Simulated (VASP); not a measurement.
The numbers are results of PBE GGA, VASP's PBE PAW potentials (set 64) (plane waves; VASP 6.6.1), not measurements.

VASP input:

**KPOINTS**
```
Regular mesh
0
gamma
  8 8 8
0 0 0
```

INCAR:
```
SYSTEM = EuS
PREC = Accurate; ENCUT = 480; LREAL = .FALSE.
LASPH = .TRUE.
EDIFF = 1E-7; NELM = 100; ALGO = Normal
LMAXMIX = 6
ISMEAR = 0; SIGMA = 0.05
GGA = PE
ISIF = 2
LWAVE = .FALSE.; LCHARG = .FALSE.
```

### POSCAR
```
EuS
1
    0.0000000000     2.9379275562     2.9379275562
    2.9379275562     0.0000000000     2.9379275562
    2.9379275562     2.9379275562     0.0000000000
Eu S
1 1
Direct
  0.0000000000   0.0000000000   0.0000000000
  0.5000000000   0.5000000000   0.5000000000
```

POTCAR, in this order: Eu_2 S (PBE.64 set). Program: vasp_std.

Output of the run:

OSZICAR:
```
       N       E                     dE             d eps       ncg     rms          rms(c)
DAV:   1     0.719180645386E+02    0.71918E+02   -0.56232E+03   646   0.105E+03
DAV:   2    -0.434320882715E+01   -0.76261E+02   -0.72139E+02   961   0.296E+02
DAV:   3    -0.108189520502E+02   -0.64757E+01   -0.63366E+01  1049   0.645E+01
DAV:   4    -0.109147999693E+02   -0.95848E-01   -0.95703E-01  1020   0.707E+00
DAV:   5    -0.109164481340E+02   -0.16482E-02   -0.16474E-02   991   0.875E-01    0.137E+01
DAV:   6    -0.106192273493E+02    0.29722E+00   -0.89706E-01  1036   0.565E+00    0.960E+00
DAV:   7    -0.106342534781E+02   -0.15026E-01   -0.17257E-01  1089   0.278E+00    0.313E+00
DAV:   8    -0.106369373066E+02   -0.26838E-02   -0.23608E-02  1006   0.106E+00    0.117E-01
DAV:   9    -0.106373125328E+02   -0.37523E-03   -0.75098E-04   818   0.235E-01    0.119E-01
DAV:  10    -0.106376388465E+02   -0.32631E-03   -0.49185E-04   853   0.168E-01    0.704E-02
DAV:  11    -0.106376280027E+02    0.10844E-04   -0.75942E-05  1049   0.569E-02    0.216E-02
DAV:  12    -0.106376289059E+02   -0.90317E-06   -0.31024E-06   797   0.152E-02    0.106E-02
DAV:  13    -0.106376288947E+02    0.11207E-07   -0.80331E-07  1108   0.755E-03
   1 F= -.10637629E+02 E0= -.10637629E+02  d E =-.101463E-10
```

File OUTCAR:
```
------------------------ aborting loop because EDIFF is reached ----------------------------------------
  FORCE on cell =-STRESS in cart. coord.  units (eV):
  Direction    XX          YY          ZZ          XY          YZ          ZX
  --------------------------------------------------------------------------------------
  Total       -0.0002201     -0.0002201     -0.0002201     -0.0000000      0.0000000      0.0000000
  in kB       -0.0069523     -0.0069523     -0.0069523     -0.0000000      0.0000000      0.0000000
  external PRESSURE =      -0.0069523 kB  Pullay stress =       0.0000000 kB
  volume of cell :       50.72
      direct lattice vectors                 reciprocal lattice vectors
     0.000000000  2.937927556  2.937927556    -0.170187995  0.170187995  0.170187995
     2.937927556  0.000000000  2.937927556     0.170187995 -0.170187995  0.170187995
     2.937927556  2.937927556  0.000000000     0.170187995  0.170187995 -0.170187995
  FREE ENERGIE OF THE ION-ELECTRON SYSTEM (eV)
  ---------------------------------------------------
  free  energy   TOTEN  =       -10.6376288947 eV

  energy  without entropy=      -10.6376288946  energy(sigma->0) =      -10.63762889
```
(Selected blocks of OUTCAR.)

The 4f electrons are frozen in the core of the lanthanide potential, so 4f levels, which can set the real gap, and their magnetism are missing.

The compound is EuS in the rock salt structure. It was relaxed first.
